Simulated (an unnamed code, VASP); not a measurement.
LiBeF3: VASP beside the unnamed code

INCAR

```
SYSTEM = LiBeF3
ALGO     = Normal         ! electronic algorithm
EDIFF    = 1E-6           ! SCF threshold, eV
EDIFFG   = -0.04          ! ionic threshold
ENCUT    = 600            ! plane-wave cutoff, eV
GGA      = PE             ! functional
IBRION   = 2              ! ionic algorithm
ISIF     = 3              ! what is computed and relaxed
ISMEAR   = 0              ! smearing method
LASPH    = .TRUE.         ! aspherical terms in the spheres
LCHARG   = .FALSE.        ! write CHGCAR
LREAL    = .FALSE.        ! projectors in reciprocal space
LWAVE    = .FALSE.        ! write WAVECAR
NELM     = 60             ! most SCF steps
NSW      = 90             ! ionic steps
PREC     = Accurate       ! precision mode
SIGMA    = 0.1            ! smearing width, eV
```

File KPOINTS:

```
k-points
0
G
  4 4 4
  0 0 0
```

The input POSCAR:

```
LiBeF3
1.0
    3.8468311000      0.0000000000      0.0000000000
    0.0000000000      3.8468311000      0.0000000000
    0.0000000000      0.0000000000      3.8468311000
Li Be F
1 1 3
Direct
    0.5000000000      0.5000000000      0.5000000000
    0.0000000000      0.0000000000      0.0000000000
    0.0000000000      0.5000000000      0.5000000000
    0.5000000000      0.0000000000      0.5000000000
    0.5000000000      0.5000000000      0.0000000000
```

Input for the unnamed code:

```yaml
crystal:
  lattice:
    - [3.8468311, 0.0, 0.0]
    - [0.0, 3.8468311, 0.0]
    - [0.0, 0.0, 3.8468311]
  atoms:
    - { symbol: Li, position: [0.5, 0.5, 0.5] }
    - { symbol: Be, position: [0.0, 0.0, 0.0] }
    - { symbol: F, position: [0.0, 0.5, 0.5] }
    - { symbol: F, position: [0.5, 0.0, 0.5] }
    - { symbol: F, position: [0.5, 0.5, 0.0] }
basis:
  ecutwfc: 420
kpoints:
  mp_grid: { grid: [4, 4, 4] }
hamiltonian:
  xc: pbe
scf:
  occupations: { method: gaussian, width: 0.1 }
  lower_state_search: "off"
output:
  forces: true
  stress: true
  eigenvalues: true
relax:
  adjacent_minimum: "off"
  f_tol: 0.04
  max_steps: 70
  cell: { stress_tol: 0.4 }
```

Alike in both runs: task relaxation of cell and atoms; functional PBE; k mesh 4 × 4 × 4; occupations gaussian, width 0.1 eV; no spin polarisation.

```csv
,VASP,unnamed code
version,VASP 6.6.1,unnamed code
potentials or method,"VASP PAW PBE potentials, release 64 (Li_sv, Be, F)","scalar-relativistic, plane waves, PAW"
plane-wave cutoff (eV),600,420
valence electrons in the cell,26,26
```

```csv
,VASP,unnamed code,unnamed code less VASP
"gap on the k mesh at the Fermi level, each at its own relaxed structure (eV)",1.61,1.60,-0.011
relaxed volume (Å³/atom),8.81,8.88,+0.072
relaxed cell length with the largest relative difference (Å),3.532,3.541,+0.0096
energy change over the relaxation (meV/atom),-140,-131,+9.1
```

Caveats: the cutoff is under 1.25 times the usual one of these potentials, so pressure, stress and relaxed cells hold a basis-set (Pulay) error (VASP); the volume moved by over 15 % (VASP). A k mesh can miss the band edges.

How long it took:

|  | VASP | unnamed code |
| --- | --- | --- |
| wall time | not given | 6.2 s |
| run on | 1 core | 1 thread |
| processor | AMD EPYC 9R14 (Zen 4) | Intel Xeon Platinum 8259CL (Skylake/Cascade Lake) |
| launch command | `mpirun -np 1 vasp_std > vasp.out` | `dft run input.yaml --threads 1 --pin off --max-ram 2048MiB --backend cpu --events-out ev --progress --plain --runs-dir out` |

Each time is that of a single run on a host shared with other jobs, which can slow it. The unnamed code's time covers its whole relaxation, of 7 steps. The unnamed code was a development build.
